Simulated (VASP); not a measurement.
OSZICAR of a VASP run on Ga35InN36:

**OSZICAR**
```
       N       E                     dE             d eps       ncg     rms          rms(c)
DAV:   1     0.197712970176E+04    0.19771E+04   -0.12835E+05   736   0.122E+03
DAV:   2    -0.270283069229E+03   -0.22474E+04   -0.21357E+04   896   0.290E+02
DAV:   3    -0.497769718469E+03   -0.22749E+03   -0.22354E+03   864   0.976E+01
DAV:   4    -0.504683382568E+03   -0.69137E+01   -0.68621E+01   920   0.175E+01
DAV:   5    -0.504905041849E+03   -0.22166E+00   -0.22140E+00   912   0.285E+00    0.533E+01
RMM:   6    -0.435216753698E+03    0.69688E+02   -0.29161E+02   720   0.289E+01    0.225E+01
RMM:   7    -0.438499041690E+03   -0.32823E+01   -0.62217E+01   720   0.136E+01    0.124E+01
RMM:   8    -0.437673461749E+03    0.82558E+00   -0.44001E+00   720   0.444E+00    0.378E+00
RMM:   9    -0.437675708838E+03   -0.22471E-02   -0.87600E-01   732   0.184E+00    0.141E+00
RMM:  10    -0.437666180554E+03    0.95283E-02   -0.33746E-01   794   0.888E-01    0.839E-01
RMM:  11    -0.437674059407E+03   -0.78789E-02   -0.96123E-02   738   0.515E-01    0.498E-01
RMM:  12    -0.437675777803E+03   -0.17184E-02   -0.11039E-02   720   0.250E-01    0.193E-01
RMM:  13    -0.437676041425E+03   -0.26362E-03   -0.35591E-03   738   0.118E-01    0.526E-02
RMM:  14    -0.437676122239E+03   -0.80813E-04   -0.95997E-04   879   0.508E-02    0.413E-02
RMM:  15    -0.437676137323E+03   -0.15085E-04   -0.98215E-05   710   0.204E-02    0.143E-02
RMM:  16    -0.437676141793E+03   -0.44698E-05   -0.37608E-05   537   0.111E-02
   1 F= -.43767614E+03 E0= -.43763989E+03  d E =-.437676E+03  mag=     1.0000
       N       E                     dE             d eps       ncg     rms          rms(c)
DAV:   1    -0.437218768391E+03    0.45737E+00   -0.69971E+02   752   0.634E+01    0.128E+01
RMM:   2    -0.438944504504E+03   -0.17257E+01   -0.21057E+01   720   0.981E+00    0.331E+00
RMM:   3    -0.439023578919E+03   -0.79074E-01   -0.26282E+00   739   0.359E+00    0.340E+00
RMM:   4    -0.438984180823E+03    0.39398E-01   -0.47876E-01   738   0.147E+00    0.238E+00
RMM:   5    -0.438970564754E+03    0.13616E-01   -0.19768E-01   721   0.908E-01    0.866E-01
RMM:   6    -0.438968913519E+03    0.16512E-02   -0.41331E-02   768   0.426E-01    0.408E-01
RMM:   7    -0.438969060815E+03   -0.14730E-03   -0.12421E-02   785   0.207E-01    0.146E-01
RMM:   8    -0.438968983956E+03    0.76860E-04   -0.28451E-03   749   0.108E-01    0.773E-02
RMM:   9    -0.438968963941E+03    0.20015E-04   -0.81837E-04   806   0.531E-02    0.380E-02
RMM:  10    -0.438968956185E+03    0.77563E-05   -0.20403E-04   769   0.264E-02    0.144E-02
RMM:  11    -0.438968957457E+03   -0.12726E-05   -0.39106E-05   545   0.124E-02
   2 F= -.43896896E+03 E0= -.43893468E+03  d E =-.129282E+01  mag=     1.0000
       N       E                     dE             d eps       ncg     rms          rms(c)
DAV:   1    -0.439050031340E+03   -0.81075E-01   -0.61137E+01   752   0.183E+01    0.211E+00
RMM:   2    -0.439127428427E+03   -0.77397E-01   -0.99693E-01   720   0.192E+00    0.669E-01
RMM:   3    -0.439129609483E+03   -0.21811E-02   -0.12860E-01   733   0.716E-01    0.470E-01
RMM:   4    -0.439128321357E+03    0.12881E-02   -0.26291E-02   763   0.316E-01    0.296E-01
RMM:   5    -0.439127710466E+03    0.61089E-03   -0.70202E-03   726   0.173E-01    0.946E-02
RMM:   6    -0.439127850058E+03   -0.13959E-03   -0.18709E-03   813   0.802E-02    0.563E-02
RMM:   7    -0.439127872991E+03   -0.22933E-04   -0.26980E-04   763   0.338E-02    0.279E-02
RMM:   8    -0.439127877368E+03   -0.43777E-05   -0.56994E-05   584   0.150E-02
   3 F= -.43912788E+03 E0= -.43909258E+03  d E =-.145174E+01  mag=     1.0000
       N       E                     dE             d eps       ncg     rms          rms(c)
DAV:   1    -0.439250374399E+03   -0.12250E+00   -0.19624E+01   736   0.107E+01    0.137E+00
RMM:   2    -0.439283680167E+03   -0.33306E-01   -0.43740E-01   720   0.142E+00    0.606E-01
RMM:   3    -0.439283786804E+03   -0.10664E-03   -0.66178E-02   775   0.507E-01    0.288E-01
RMM:   4    -0.439282708449E+03    0.10784E-02   -0.11016E-02   735   0.220E-01    0.121E-01
RMM:   5    -0.439282852784E+03   -0.14434E-03   -0.30827E-03   828   0.104E-01    0.811E-02
RMM:   6    -0.439282865388E+03   -0.12605E-04   -0.49721E-04   748   0.471E-02    0.431E-02
RMM:   7    -0.439282879759E+03   -0.14370E-04   -0.12488E-04   744   0.235E-02    0.195E-02
RMM:   8    -0.439282882326E+03   -0.25668E-05   -0.36732E-05   517   0.125E-02
   4 F= -.43928288E+03 E0= -.43924767E+03  d E =-.155005E+00  mag=     1.0000
       N       E                     dE             d eps       ncg     rms          rms(c)
DAV:   1    -0.439283252715E+03   -0.37296E-03   -0.54156E-02   848   0.554E-01    0.703E-02
RMM:   2    -0.439283339046E+03   -0.86331E-04   -0.11187E-03   720   0.726E-02    0.311E-02
RMM:   3    -0.439283340097E+03   -0.10512E-05   -0.16933E-04   723   0.255E-02    0.147E-02
RMM:   4    -0.439283337727E+03    0.23697E-05   -0.28158E-05   477   0.111E-02
   5 F= -.43928334E+03 E0= -.43924813E+03  d E =-.155460E+00  mag=     1.0000
       N       E                     dE             d eps       ncg     rms          rms(c)
DAV:   1    -0.439299502438E+03   -0.16162E-01   -0.49208E+00   752   0.566E+00    0.421E-01
RMM:   2    -0.439305950208E+03   -0.64478E-02   -0.82363E-02   720   0.612E-01    0.168E-01
RMM:   3    -0.439306459081E+03   -0.50887E-03   -0.12114E-02   765   0.228E-01    0.130E-01
RMM:   4    -0.439306218615E+03    0.24047E-03   -0.17447E-03   732   0.931E-02    0.799E-02
RMM:   5    -0.439306131146E+03    0.87469E-04   -0.78660E-04   720   0.601E-02    0.213E-02
RMM:   6    -0.439306141264E+03   -0.10118E-04   -0.17390E-04   800   0.270E-02    0.145E-02
RMM:   7    -0.439306142909E+03   -0.16451E-05   -0.25049E-05   457   0.113E-02
   6 F= -.43930614E+03 E0= -.43927113E+03  d E =-.228052E-01  mag=     1.0000
       N       E                     dE             d eps       ncg     rms          rms(c)
DAV:   1    -0.439307009190E+03   -0.86793E-03   -0.78806E-01   800   0.226E+00    0.170E-01
RMM:   2    -0.439308052890E+03   -0.10437E-02   -0.13281E-02   720   0.245E-01    0.678E-02
RMM:   3    -0.439308138284E+03   -0.85394E-04   -0.19788E-03   766   0.919E-02    0.526E-02
RMM:   4    -0.439308100305E+03    0.37979E-04   -0.28381E-04   733   0.376E-02    0.324E-02
RMM:   5    -0.439308086177E+03    0.14128E-04   -0.12787E-04   716   0.243E-02    0.849E-03
RMM:   6    -0.439308087508E+03   -0.13309E-05   -0.24200E-05   460   0.109E-02
   7 F= -.43930809E+03 E0= -.43927316E+03  d E =-.247498E-01  mag=     1.0000
       N       E                     dE             d eps       ncg     rms          rms(c)
DAV:   1    -0.439312732459E+03   -0.46463E-02   -0.88029E-01   736   0.240E+00    0.196E-01
RMM:   2    -0.439313979856E+03   -0.12474E-02   -0.15999E-02   720   0.286E-01    0.905E-02
RMM:   3    -0.439314098144E+03   -0.11829E-03   -0.26123E-03   794   0.106E-01    0.618E-02
RMM:   4    -0.439314046089E+03    0.52055E-04   -0.34796E-04   731   0.423E-02    0.356E-02
RMM:   5    -0.439314028413E+03    0.17676E-04   -0.14128E-04   720   0.261E-02    0.114E-02
RMM:   6    -0.439314029619E+03   -0.12062E-05   -0.30940E-05   480   0.117E-02
   8 F= -.43931403E+03 E0= -.43927928E+03  d E =-.594211E-02  mag=     1.0000
       N       E                     dE             d eps       ncg     rms          rms(c)
DAV:   1    -0.439314238621E+03   -0.21021E-03   -0.10138E-01   832   0.815E-01    0.673E-02
RMM:   2    -0.439314389474E+03   -0.15085E-03   -0.18806E-03   720   0.983E-02    0.312E-02
RMM:   3    -0.439314406087E+03   -0.16613E-04   -0.32014E-04   809   0.365E-02    0.216E-02
RMM:   4    -0.439314400199E+03    0.58882E-05   -0.39190E-05   540   0.144E-02
   9 F= -.43931440E+03 E0= -.43927971E+03  d E =-.631269E-02  mag=     1.0000
       N       E                     dE             d eps       ncg     rms          rms(c)
DAV:   1    -0.439316357704E+03   -0.19516E-02   -0.48891E-01   736   0.180E+00    0.123E-01
RMM:   2    -0.439316942662E+03   -0.58496E-03   -0.76435E-03   720   0.198E-01    0.555E-02
RMM:   3    -0.439317018014E+03   -0.75352E-04   -0.13278E-03   791   0.758E-02    0.394E-02
RMM:   4    -0.439316992999E+03    0.25016E-04   -0.19940E-04   726   0.322E-02    0.139E-02
RMM:   5    -0.439316995307E+03   -0.23082E-05   -0.52018E-05   573   0.156E-02
  10 F= -.43931700E+03 E0= -.43928245E+03  d E =-.259511E-02  mag=     1.0000
       N       E                     dE             d eps       ncg     rms          rms(c)
DAV:   1    -0.439317162684E+03   -0.16969E-03   -0.10117E-01   768   0.817E-01    0.569E-02
RMM:   2    -0.439317290926E+03   -0.12824E-03   -0.16301E-03   720   0.914E-02    0.261E-02
RMM:   3    -0.439317309406E+03   -0.18480E-04   -0.29377E-04   801   0.353E-02    0.189E-02
RMM:   4    -0.439317304301E+03    0.51050E-05   -0.43228E-05   571   0.151E-02
  11 F= -.43931730E+03 E0= -.43928281E+03  d E =-.290410E-02  mag=     1.0000
       N       E                     dE             d eps       ncg     rms          rms(c)
DAV:   1    -0.439318197984E+03   -0.88858E-03   -0.40916E-01   736   0.164E+00    0.110E-01
RMM:   2    -0.439318751537E+03   -0.55355E-03   -0.67748E-03   720   0.183E-01    0.498E-02
RMM:   3    -0.439318825793E+03   -0.74256E-04   -0.11955E-03   806   0.698E-02    0.359E-02
RMM:   4    -0.439318801214E+03    0.24579E-04   -0.14936E-04   730   0.283E-02    0.140E-02
RMM:   5    -0.439318801410E+03   -0.19672E-06   -0.43491E-05   545   0.146E-02
  12 F= -.43931880E+03 E0= -.43928422E+03  d E =-.149711E-02  mag=     1.0000
```

Which electronic solver shows in the log?

It is blocked Davidson (ALGO = Normal, or the opening steps of other solvers) and then RMM-DIIS (ALGO = Fast or VeryFast). The INCAR had ALGO = Fast.

How was spin treated?

Collinear spin (ISPIN = 2): the summary line carries one mag value, 1.00 μB in the cell.

Can the final energy be trusted as converged?

The calculation finished and met its thresholds. It stopped with EDIFF = 1E-5, NELM = 100, NSW = 60 and EDIFFG = -0.03 after 12 ionic steps (PBE GGA, plane waves, VASP's PBE PAW potentials (set 64)).  The cell is charged, with a uniform compensating background. The supercell is sampled at Γ alone, which is coarse: total energies, pressure and levels can be off, energies of defects by several tenths of an eV.

The cell is a supercell with a defect, built from GaN (wurtzite): In_Ga, charge +3. In has the same valence as Ga, so the three missing electrons are holes in the host's valence band, spread over the N atoms, and not a charge state localised on the defect. The total moment is imposed (NUPDOWN), so this need not be the lowest spin state.
